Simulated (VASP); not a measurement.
All values below come from r2SCAN meta-GGA, VASP's PBE PAW potentials (set 64) (plane waves; VASP 6.6.1).

VASP input:

### INCAR
```
LORBIT=10
ISMEAR=0
ISYM=0
EDIFF=1E-6   # SCF stop (eV)
LREAL=.FALSE.
NUPDOWN=6
PREC=Normal
LMIXTAU=.TRUE.
SYSTEM=Mo atom
ALGO=All   # all-band CG
ENCUT=520   # plane-wave cut-off (eV)
LCHARG=.FALSE.
SIGMA=0.01   # width (eV)
LMAXMIX=4   # l cut-off of mixed one-centre charges
NELM=200
LASPH=.TRUE.
ISPIN=2   # spin-polarised
LWAVE=.FALSE.
MAGMOM=6
METAGGA=R2SCAN
```

POSCAR:
```
Mo atom
1
   12.0000000000     0.0000000000     0.0000000000
    0.0000000000    12.5000000000     0.0000000000
    0.0000000000     0.0000000000    13.0000000000
Mo
1
Direct
  0.0000000000   0.0000000000   0.0000000000
```

**KPOINTS**
```
Automatic mesh
0
Gamma
1 1 1
0 0 0
```

POTCAR, in this order: Mo_sv (PBE.64 set). Program: vasp_gam. Read from the step before: WAVECAR.

What VASP printed:

OSZICAR:
```
       N       E                     dE             d eps       ncg     rms           ort
SDA:   1    -0.204430583756E+02   -0.20443E+02    0.00000E+00    14   0.113E+00   0.000E+00
CGA:   2    -0.204566395983E+02   -0.13581E-01   -0.13598E-01    14   0.467E-01   0.188E-03
CGA:   3    -0.204621741135E+02   -0.55345E-02   -0.55513E-02    14   0.226E-01   0.520E-05
CGA:   4    -0.204649029569E+02   -0.27288E-02   -0.27487E-02    14   0.709E-02   0.253E-03
CGA:   5    -0.204660097010E+02   -0.11067E-02   -0.11111E-02    14   0.353E-02   0.180E-03
CGA:   6    -0.204665758409E+02   -0.56614E-03   -0.56751E-03    14   0.152E-02   0.432E-04
CGA:   7    -0.204668557047E+02   -0.27986E-03   -0.27981E-03    14   0.656E-03  -0.515E-05
CGA:   8    -0.204669773077E+02   -0.12160E-03   -0.12130E-03    14   0.257E-03  -0.507E-05
CGA:   9    -0.204670306689E+02   -0.53361E-04   -0.53778E-04    14   0.993E-04  -0.116E-04
CGA:  10    -0.204670489523E+02   -0.18283E-04   -0.18249E-04    14   0.307E-04  -0.363E-05
CGA:  11    -0.204670549153E+02   -0.59629E-05   -0.60675E-05    14   0.898E-05   0.494E-06
CGA:  12    -0.204670567066E+02   -0.17914E-05   -0.18797E-05    14   0.284E-05   0.941E-06
 trl  13    -0.204670564690E+02    0.23764E-06   -0.12542E-06    14   0.313E-05   0.211E-05
SDA:  14    -0.204670563618E+02    0.34483E-06   -0.12542E-06    14   0.111E-05   0.160E-05
SDA:  15    -0.204670585828E+02   -0.22211E-05   -0.22828E-05    14   0.466E-06   0.341E-06
SDA:  16    -0.204670586125E+02   -0.29672E-07   -0.30264E-07    14   0.427E-06   0.442E-06
   1 F= -.20467059E+02 E0= -.20467059E+02  d E =-.319484E-49  mag=     6.0000
```

File OUTCAR:
```
------------------------ aborting loop because EDIFF is reached ----------------------------------------
  FORCE on cell =-STRESS in cart. coord.  units (eV):
  Direction    XX          YY          ZZ          XY          YZ          ZX
  --------------------------------------------------------------------------------------
  Total       -0.0031790     -0.0061166     -0.0042098     -0.0000051     -0.0000845      0.0000427
  in kB       -0.0026120     -0.0050256     -0.0034589     -0.0000042     -0.0000695      0.0000351
  external PRESSURE =      -0.0036988 kB  Pullay stress =       0.0000000 kB
  volume of cell :     1950.00
      direct lattice vectors                 reciprocal lattice vectors
    12.000000000  0.000000000  0.000000000     0.083333333  0.000000000  0.000000000
     0.000000000 12.500000000  0.000000000     0.000000000  0.080000000  0.000000000
     0.000000000  0.000000000 13.000000000     0.000000000  0.000000000  0.076923077
 POSITION                                       TOTAL-FORCE (eV/Angst)
 -----------------------------------------------------------------------------------
      0.00000      0.00000      0.00000         0.000001      0.000001      0.000000
 -----------------------------------------------------------------------------------
    total drift:                                0.000001      0.000001      0.000000
  FREE ENERGIE OF THE ION-ELECTRON SYSTEM (eV)
  ---------------------------------------------------
  free  energy   TOTEN  =       -20.4670586125 eV

  energy  without entropy=      -20.4670586125  energy(sigma->0) =      -20.46705861

 total charge

# of ion       s       p       d       tot
------------------------------------------
    1        2.277   5.946   4.026  12.250

 magnetization (x)

# of ion       s       p       d       tot
------------------------------------------
    1        0.282   0.005   4.026   4.314
```
(Selected blocks of OUTCAR.)

**OUTCAR**
```
 val. band max:       -4.6559740941   @ k =   0.0000   0.0000   0.0000

 cond. band min:      -0.9652057471   @ k =   0.0000   0.0000   0.0000


 Fermi energy:        -4.5532354650

 spin component 1

 k-point     1 :       0.0000    0.0000    0.0000
  band No.  band energies     occupation
      1     -66.6372      1.00000
      2     -40.2891      1.00000
      3     -40.2891      1.00000
      4     -40.2891      1.00000
      5      -4.7445      1.00000
      6      -4.6562      1.00000
      7      -4.6562      1.00000
      8      -4.6562      1.00000
      9      -4.6560      1.00000
     10      -4.6560      1.00000
     11      -0.9652      0.00000
     12      -0.9613      0.00000
     13      -0.9560      0.00000
     14       0.0975      0.00000

 Fermi energy:       -36.2988947235

 spin component 2

 k-point     1 :       0.0000    0.0000    0.0000
  band No.  band energies     occupation
      1     -63.2954      1.00000
      2     -36.4717      1.00000
      3     -36.4716      1.00000
      4     -36.4715      1.00000
      5      -0.6138      0.00000
      6       0.2710      0.00000
      7       0.2719      0.00000
      8       0.2792      0.00000
      9       0.2796      0.00000
     10       0.2823      0.00000
     11       0.3829      0.00000
     12       0.7424      0.00000
     13       0.7945      0.00000
     14       0.8615      0.00000
```

The atom is in its septet 4d5 5s1 configuration, that of molybdenum's ground state.

The cell is a free atom in a box.
